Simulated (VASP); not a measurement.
OSZICAR of a VASP run on Ga32As31O:

OSZICAR:
```
       N       E                     dE             d eps       ncg     rms          rms(c)
DAV:   1    -0.256058687355E+03   -0.25606E+03   -0.23208E-06   544   0.348E-03    0.120E-03
RMM:   2    -0.256058687298E+03    0.56491E-07   -0.62121E-07   373   0.147E-03    0.607E-04
RMM:   3    -0.256058687262E+03    0.35781E-07   -0.15670E-07   250   0.651E-04    0.286E-04
RMM:   4    -0.256058687261E+03    0.17644E-08   -0.56531E-08   151   0.537E-04
   1 F= -.25605869E+03 E0= -.25605867E+03  d E =-.279376E-04  mag=     1.0000
```

Task: Which electronic solver shows in the log?

Result: It is blocked Davidson (ALGO = Normal, or the opening steps of other solvers) and then RMM-DIIS (ALGO = Fast or VeryFast). The INCAR had ALGO = Fast.

Task: How was spin treated?

Result: Collinear spin (ISPIN = 2): the summary line carries one mag value, 1.00 μB in the cell.

Task: Can the final energy be trusted as converged?

Result: Self-consistency was reached. It stopped with EDIFF = 1E-6, NELM = 100 (PBE GGA, plane waves, VASP's PBE PAW potentials (set 64)).  The cell is charged, with a uniform compensating background.  The supercell is sampled at Γ alone, which is coarse: total energies, pressure and levels can be off, energies of defects by several tenths of an eV.

The cell is a supercell with a defect, built from GaAs (zinc blende): O_As, charge -2. The total moment is imposed (NUPDOWN), so this need not be the lowest spin state.
